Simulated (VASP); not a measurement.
Set up this calculation in VASP 6.6.1, as the native input.

```yaml
Task: relaxation of cell and atoms
Functional: LDA
Potentials_or_basis: VASP PAW LDA potentials, release 64 (Tc_pv, S)
Cutoff: 600 eV
k_mesh: 9 × 9 × 9
Occupations: fermi-dirac, width 0.05 eV
Spin: no spin polarisation
Further_INCAR_settings: ALGO = Normal; EDIFF = 1e-06; IBRION = 2; EDIFFG = -0.02; NSW = 40; ISIF = 3
```

The structure of TcS2 lies in POSCAR:

```
TcS2
1.0
    1.8329162900      1.0582347200      5.5415962700
   -1.8329162900      1.0582347200      5.5415962700
    0.0000000000     -2.1164694300      5.5415962700
Tc S
1 2
Direct
    0.0000000000      0.0000000000      0.0000000000
    0.2520000000      0.2520000000      0.2520000000
    0.7480000000      0.7480000000      0.7480000000
```

The cell was built by a generator and needn't be a form met in nature.

The input as run:

INCAR

```
SYSTEM = TcS2
PREC = Accurate ; ENCUT = 600
EDIFF = 1E-6 ; ISMEAR = -1
SIGMA = 0.05 ; LREAL = .False.
LASPH = .True. ; NELM = 100
ALGO = Normal ; ISIF = 3
LWAVE = .False. ; LCHARG = .False.
GGA = CA ; IBRION = 2
NSW = 40 ; EDIFFG = -0.02
```

KPOINTS

```
Automatic mesh
0
Gamma
  9 9 9
  0 0 0
```

Potentials or basis: VASP PAW LDA potentials, release 64 (Tc_pv, S).

Command:

```sh
$ cat potpaw_LDA.64/Tc_pv/POTCAR potpaw_LDA.64/S/POTCAR > POTCAR
$ mpirun -np 1 vasp_std > vasp.out
```

Results of the run:

| Quantity | Value |
| --- | --- |
| Relaxed volume | 15.62 Å³/atom |
| Relaxed cell | a = 6.188 Å, b = 6.188 Å, c = 6.188 Å, α = 28.23°, β = 28.23°, γ = 28.23° |
| Space group after relaxing (to 0.05 Å) | R-3m (No. 166) |
| Energy gained by relaxing | 454.3 meV/atom |
| Ionic steps | 29 |
| Pressure after relaxing | 0.1 GPa |
| Largest force after relaxing | 0.014 eV/Å |
| Band gap on the k mesh | none (metal or under the smearing width) |

Caveat: the volume moved by over 15 % at a fixed basis, so the end points are rough.

Run time: 35 min on 1 thread of Intel(R) Xeon(R) Platinum 8488C (Sapphire Rapids), on a shared host, peak memory 0.38 GiB.
